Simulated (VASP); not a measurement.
VASP input:

INCAR:
```
ALGO=Normal
EDIFF=1E-6
ENCUT=300
GGA=PS
ISIF=2
ISMEAR=-1
ISPIN=2
LASPH=.TRUE.
LCHARG=.FALSE.
LMAXMIX=6
LORBIT=11
LREAL=.FALSE.
LWAVE=.FALSE.
MAGMOM=5*2.0 7.0
NELM=100
PREC=Accurate
SIGMA=0.1
SYSTEM=GdNi5
```

File KPOINTS:
```
Automatic mesh
0
Gamma
5 5 6
0 0 0
```

File POSCAR:
```
GdNi5
1
    4.8108200000     0.0000000000     0.0000000000
   -2.4054100000     4.1662930000     0.0000000000
    0.0000000000     0.0000000000     3.8857000000
Ni Gd
5 1
Direct
  0.3333330000   0.6666670000   0.0000000000
  0.6666670000   0.3333330000   0.0000000000
  0.5000000000   0.0000000000   0.5000000000
  0.5000000000   0.5000000000   0.5000000000
  0.0000000000   0.5000000000   0.5000000000
  0.0000000000   0.0000000000   0.0000000000
```

POTCAR, in this order: Ni Gd (PBE.64 set). Program: vasp_std.

**Question.** Write an equivalent input for the unnamed code.

**Answer.** One equivalent input (not run):
Unnamed-code input:
```yaml
crystal:
  lattice:
    - [4.8108200, 0.0000000, 0.0000000]
    - [-2.4054100, 4.1662930, 0.0000000]
    - [0.0000000, 0.0000000, 3.8857000]
  atoms:
    - { symbol: Ni, position: [0.3333330, 0.6666670, 0.0000000], spin: 2 }
    - { symbol: Ni, position: [0.6666670, 0.3333330, 0.0000000], spin: 2 }
    - { symbol: Ni, position: [0.5000000, 0.0000000, 0.5000000], spin: 2 }
    - { symbol: Ni, position: [0.5000000, 0.5000000, 0.5000000], spin: 2 }
    - { symbol: Ni, position: [0.0000000, 0.5000000, 0.5000000], spin: 2 }
    - { symbol: Gd, position: [0.0000000, 0.0000000, 0.0000000], spin: 7 }
kpoints:
  mp_grid: { grid: [5, 5, 6] }
hamiltonian:
  xc: pbesol
  pseudopotentials: { kind: paw }
magnetization: { spin_polarized: true }
scf:
  occupations: { method: fermi_dirac, width: 0.1 }
  max_iter: 100
output: { forces: true, stress: true, eigenvalues: true }
```
The two are equivalent in intent, not identical: each code has its own PAW files, so the cut-off isn't converted (ENCUT is set for VASP's; basis.ecutwfc is left out, and the unnamed code then takes the one that its files recommend); the unnamed code stops its SCF on the density residual and VASP on the energy change (EDIFF).

The structure comes from a measured GdNi5 entry of the Crystallography Open Database, whose conditions weren't checked. The cell was not relaxed at this level, and its volume differs by -5.9 % from the start's. The k-mesh is coarse (spacing up to 0.30 per Å, 2π included), so the numbers may not be converged in it.
